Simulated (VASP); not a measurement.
# EuN (F-43m) in VASP: single point with PBE

Aim: the single point of EuN with PBE.

Everything below comes from runs of VASP 6.6.1. Logs are shortened: lines on timing, memory, paths and dates and some standing lists are left out, and cuts for length are marked.

**1. The cell of the first run**

Symmetry: F-43m, No. 216, cubic system. Conventional cell: a = 5.478 Å, b = 5.478 Å, c = 5.478 Å, α = 90.00°, β = 90.00°, γ = 90.00°. Within 3.1 Å of Eu (site symmetry -43m) lie 4 N at 2.37 Å. Within 3.1 Å of N (site symmetry -43m) lie 4 Eu at 2.37 Å.

**2. Single point, PBE, collinear spin, ferromagnetic start**

Contents of INCAR:

```
ALGO = Normal
EDIFF = 1E-6
ENCUT = 600
GGA = PE
GGA_COMPAT = False
ISIF = 2
ISMEAR = -1
ISPIN = 2
LASPH = True
LCHARG = True
LELF = True
LMAXMIX = 6
LORBIT = 11
LREAL = False
LVHAR = True
LWAVE = False
MAGMOM = 8.5 0
NBANDS = 22
NELM = 200
PREC = Accurate
SIGMA = 0.05
```

Contents of KPOINTS:

```
k-points
0
Gamma
  8 8 8
```

Contents of POSCAR:

```
EuN
1.0
    0.0000000000      2.7391655400      2.7391655400
    2.7391655400      0.0000000000      2.7391655400
    2.7391655400      2.7391655400      0.0000000000
Eu N
1 1
Direct
    0.0000000000      0.0000000000      0.0000000000
    0.2500000000      0.2500000000      0.2500000000
```

Potentials or basis: VASP PAW PBE potentials, release 64 (Eu, N).

Run with:

```console
cat potpaw_PBE.64/Eu/POTCAR potpaw_PBE.64/N/POTCAR > POTCAR
mpirun -np 1 vasp_std > vasp.out
```

OUTCAR:

```text
EDIFF = 1E-6
   ENCUT = 600
   GGA = PE
   ISIF = 2
   ISMEAR = -1
   ISPIN = 2
   LASPH = True
   LORBIT = 11
   LREAL = False
   NELM = 200
   PREC = Accurate

 ion  position               nearest neighbor table
   1  0.000  0.000  0.000-   2 2.37   2 2.37   2 2.37   2 2.37
   2  0.250  0.250  0.250-   1 2.37   1 2.37   1 2.37   1 2.37

  LATTYP: Found a face centered cubic cell.
 ALAT       =     5.4783310800

  Lattice vectors:

 A1 = (   0.0000000000,   2.7391655400,   2.7391655400)
 A2 = (   2.7391655400,   0.0000000000,   2.7391655400)
 A3 = (   2.7391655400,   2.7391655400,   0.0000000000)

Analysis of symmetry for initial positions (statically):
=====================================================================
 Subroutine PRICEL returns:
 Original cell was already a primitive cell.

 Routine SETGRP: Setting up the symmetry group for a
 face centered cubic supercell.

 Subroutine GETGRP returns: Found 24 space group operations
 (whereof 24 operations were pure point group operations)
 out of a pool of 48 trial point group operations.

The static configuration has the point symmetry T_d .

Analysis of symmetry for dynamics (positions and initial velocities):
=====================================================================
 Subroutine PRICEL returns:
 Original cell was already a primitive cell.

 Routine SETGRP: Setting up the symmetry group for a
 face centered cubic supercell.

 Subroutine GETGRP returns: Found 24 space group operations
 (whereof 24 operations were pure point group operations)
 out of a pool of 48 trial point group operations.

The dynamic configuration has the point symmetry T_d .

Analysis of structural, dynamic, and magnetic symmetry:
=====================================================================
 Subroutine PRICEL returns:
 Original cell was already a primitive cell.

 Routine SETGRP: Setting up the symmetry group for a
 face centered cubic supercell.

 Subroutine GETGRP returns: Found 24 space group operations
 (whereof 24 operations were pure point group operations)
 out of a pool of 48 trial point group operations.

The overall configuration has the point symmetry T_d .

 Subroutine INISYM returns: Found 24 space group operations
 (whereof 24 operations are pure point group operations),
 and found     1 'primitive' translations

----------------------------------------------------------------------------------------

                                     Primitive cell

  volume of cell :      41.1041

  direct lattice vectors                    reciprocal lattice vectors
     0.000000000  2.739165540  2.739165540    -0.182537343  0.182537343  0.182537343
     2.739165540  0.000000000  2.739165540     0.182537343 -0.182537343  0.182537343
     2.739165540  2.739165540  0.000000000     0.182537343  0.182537343 -0.182537343

  length of vectors
     3.873765056  3.873765056  3.873765056     0.316163953  0.316163953  0.316163953

  position of ions in fractional coordinates (direct lattice)
     0.000000000  0.000000000  0.000000000
     0.250000000  0.250000000  0.250000000

  ion indices of the primitive-cell ions
   primitive index   ion index
                 1           1
                 2           2

----------------------------------------------------------------------------------------

 KPOINTS: k-points

Automatic generation of k-mesh.
 Grid dimensions read from file:
 generate k-points for:    8    8    8

 Generating k-lattice:

  Cartesian coordinates                     Fractional coordinates (reciprocal lattice)
    -0.022817168  0.022817168  0.022817168     0.125000000  0.000000000  0.000000000
     0.022817168 -0.022817168  0.022817168     0.000000000  0.125000000  0.000000000
     0.022817168  0.022817168 -0.022817168     0.000000000  0.000000000  0.125000000

  Length of vectors
     0.039520494  0.039520494  0.039520494

  Shift w.r.t. Gamma in fractional coordinates (k-lattice)
     0.000000000  0.000000000  0.000000000

 Subroutine IBZKPT returns following result:
 ===========================================

 Found     29 irreducible k-points:

 Following reciprocal coordinates:
            Coordinates               Weight
  0.000000  0.000000  0.000000      1.000000
  0.125000  0.000000  0.000000      8.000000
  0.250000  0.000000  0.000000      8.000000
  0.375000  0.000000  0.000000      8.000000
  0.500000  0.000000  0.000000      4.000000
  0.125000  0.125000  0.000000      6.000000
[... 16 lines left out ...]
  0.500000  0.250000  0.125000     48.000000
 -0.375000  0.250000  0.125000     24.000000
 [... further k-points ...]
   k-points           NKPTS =     29   k-points in BZ     NKDIM =     29   number of bands    NBANDS=     22
   number of dos      NEDOS =    301   number of ions     NIONS =      2
   total plane-waves  NPLWV =  32768
   dimension x,y,z NGX =    32 NGY =   32 NGZ =   32
   dimension x,y,z NGXF=    64 NGYF=   64 NGZF=   64
   ions per type =               1   1
   NGX,Y,Z   is equivalent  to a cutoff of  13.73, 13.73, 13.73 a.u.
   NGXF,Y,Z  is equivalent  to a cutoff of  27.47, 27.47, 27.47 a.u.
 SYSTEM =  unknown system
   PREC   = accura    normal or accurate (medium, high low for compatibility)
   ISTART =      0    job   : 0-new  1-cont  2-samecut
   ICHARG =      2    charge: 1-file 2-atom 10-const
   ISPIN  =      2    spin polarized calculation?
   LNONCOLLINEAR =      F non collinear calculations
   LSORBIT =      F    spin-orbit coupling
   LASPH  =      T    aspherical Exc in radial PAW
   ENCUT  =  600.0 eV  44.10 Ry    6.64 a.u.   7.74  7.74  7.74*2*pi/ulx,y,z
   NELM   =    200;   NELMIN=  2; NELMDL= -5     # of ELM steps
   EDIFF  = 0.1E-05   stopping-criterion for ELM
   LREAL  =      F    real-space projection
   EDIFFG = 0.1E-04   stopping-criterion for IOM
   NSW    =      0    number of steps for IOM
   IBRION =     -1    ionic relax: 0-MD 1-quasi-New 2-CG
   NFREE  =      0    steps in history (QN), initial steepest desc. (CG)
   ISIF   =      2    stress and relaxation
   ISYM   =      2    0-nonsym 1-usesym 2-fastsym
   POTIM  = 0.5000    time-step for ionic-motion
   TEBEG  =    0.0;   TEEND  =   0.0 temperature during run
   PSTRESS=    0.0 pullay stress
   NELECT =      22.0000    total number of electrons
   NUPDOWN=      -1.0000    fix difference up-down
   EMIN   =  10.00;   EMAX   =-10.00  energy-range for DOS
   EFERMI =   0.00;   METHOD = LEGACY
   ISMEAR =    -1;   SIGMA  =   0.05  broadening in eV -4-tet -1-fermi 0-gaus
   EFERMI_NEDOS =   21; number of points for ismear=-14 and -15
   IALGO  =     38    algorithm
   IMIX   =      4    mixing-type and parameters
     AMIX     =   0.40;   BMIX     =  1.00
     AMIX_MAG =   1.60;   BMIX_MAG =  1.00
  volume/ion in A,a.u.               =      20.55       138.69
  Fermi-wavevector in a.u.,A,eV,Ry     =   1.329191  2.511807 24.038082  1.766749
  Thomas-Fermi vector in A             =   2.458372
   LORBIT       =     11    0 simple, 1 ext, 2 COOP (PROOUT), +10 PAW based schemes
   GGA     = PE    functional components
   LHFCALC =     F    Hartree Fock is set to
   AEXX    =    0.0000 exact exchange contribution
   IVDW    =     0    specifies the selected vdW correction
   LEPSILON=     F    determine dielectric tensor
   LRPA    =     F    only Hartree local field effects (RPA)
 spin polarized calculation
  energy-cutoff  :      600.00
  volume of cell :       41.10
 maximum number of plane-waves:      1387
   NGX = 15   NGY = 15   NGZ = 15

 number of electron      22.0000004 magnetization       5.9996908

 Free energy of the ion-electron system (eV)
  ---------------------------------------------------
  ext. energy  EPLUGINS =         0.00000000
  ---------------------------------------------------
  free energy    TOTEN  =       -21.34211110 eV

  energy without entropy =      -21.31301651  energy(sigma->0) =      -21.32756380

 E-fermi :   1.8684     XC(G=0):  -9.8547

 val. band max:        1.8666703241   @ k =   0.3750   0.2500   0.1250
 cond. band min:       1.8959150569   @ k =   0.5000   0.2500   0.0000
 fundamental gap:      0.0292447328
 Fermi energy:         1.8684171638

 spin component 1

 k-point     1 :       0.0000    0.0000    0.0000
  band No.  band energies     occupation
      1     -38.7156      1.00000
      2     -17.0811      1.00000
      3     -17.0811      1.00000
      4     -17.0811      1.00000
      5     -10.0716      1.00000
      6      -0.0138      1.00000
[... 14 lines left out ...]
     21      10.0202      0.00000
     22      15.5715      0.00000
[... 552 lines left out ...]
  band No.  band energies     occupation
      1     -38.6679      1.00000
      2     -17.7417      1.00000
      3     -17.3372      1.00000
      4     -17.2129      1.00000
      5      -9.1518      1.00000
      6       0.1301      1.00000
[... 14 lines left out ...]
     21      10.6620      0.00000
     22      12.9388      0.00000

 [... further k-points ...]

 spin component 2

 k-point     1 :       0.0000    0.0000    0.0000
  band No.  band energies     occupation
      1     -35.8781      1.00000
      2     -15.0268      1.00000
      3     -15.0268      1.00000
      4     -15.0268      1.00000
      5     -10.5557      1.00000
      6      -0.1096      1.00000
[... 14 lines left out ...]
     21      10.7203      0.00000
     22      16.1467      0.00000
[... 552 lines left out ...]
  band No.  band energies     occupation
      1     -35.8135      1.00000
      2     -16.0247      1.00000
      3     -15.3667      1.00000
      4     -15.1993      1.00000
      5      -9.3898      1.00000
      6       0.1823      1.00000
[... 14 lines left out ...]
     21      11.5983      0.00000
     22      13.7151      0.00000

 [... further k-points ...]

------------------------ aborting loop because EDIFF is reached ----------------------------------------

  FORCE on cell =-STRESS in cart. coord.  units (eV):
  Direction    XX          YY          ZZ          XY          YZ          ZX
  --------------------------------------------------------------------------------------
  -------------------------------------------------------------------------------------
  Total       -0.9358818     -0.9358818     -0.9358818      0.0000000      0.0000000      0.0000000
  in kB      -36.4793230    -36.4793230    -36.4793230      0.0000000      0.0000000      0.0000000
  external PRESSURE =     -36.4793230 kB  Pullay stress =       0.0000000 kB

 VOLUME and BASIS-vectors are now :
 -----------------------------------------------------------------------------
  energy-cutoff  :      600.00
  volume of cell :       41.10
      direct lattice vectors                 reciprocal lattice vectors
     0.000000000  2.739165540  2.739165540    -0.182537343  0.182537343  0.182537343
     2.739165540  0.000000000  2.739165540     0.182537343 -0.182537343  0.182537343
     2.739165540  2.739165540  0.000000000     0.182537343  0.182537343 -0.182537343

 POSITION                                       TOTAL-FORCE (eV/Angst)
 -----------------------------------------------------------------------------------
      0.00000      0.00000      0.00000         0.000000      0.000000      0.000000
      1.36958      1.36958      1.36958        -0.000000     -0.000000     -0.000000
 -----------------------------------------------------------------------------------
    total drift:                                0.000000      0.000000     -0.000000

  FREE ENERGIE OF THE ION-ELECTRON SYSTEM (eV)
  ---------------------------------------------------
  free  energy   TOTEN  =       -21.3421110989 eV

  energy  without entropy=      -21.3130165053  energy(sigma->0) =      -21.32756380

 total charge

# of ion       s       p       d       f       tot
--------------------------------------------------
    1        2.057   5.725   0.581   6.317  14.680
    2        1.268   2.336   0.000   0.000   3.604
--------------------------------------------------
tot          3.325   8.060   0.581   6.317  18.284

 magnetization (x)

# of ion       s       p       d       f       tot
--------------------------------------------------
    1       -0.007  -0.113   0.079   6.201   6.160
    2       -0.014  -0.318   0.000   0.000  -0.332
--------------------------------------------------
tot         -0.021  -0.431   0.079   6.201   5.828
```

It took 82 s on 1 thread of Intel Xeon 8481C, shared host; peak memory 0.25 GiB.

Results:

```
Free energy                                           : -21.3421 eV
Pressure                                              : -3.6 GPa
Band gap on the k mesh                                : zero (filled and empty bands overlap)
Net moment                                            : 6.00 μB per cell
Site moments                                          : Eu +6.16; N -0.33 μB
Valence electrons inside the program's atomic spheres : Eu 14.68; N 3.60
```

Caveat: the cell stands under tension; spin-orbit coupling is left out, which moves the levels of the heavy elements; a cell with one magnetic atom can't hold antiferromagnetic order, which such compounds often take; semilocal functionals describe open f shells poorly, which spoils levels, moments and volumes.

The gap in the log of VASP goes by the Fermi energy; the results here count the filled bands.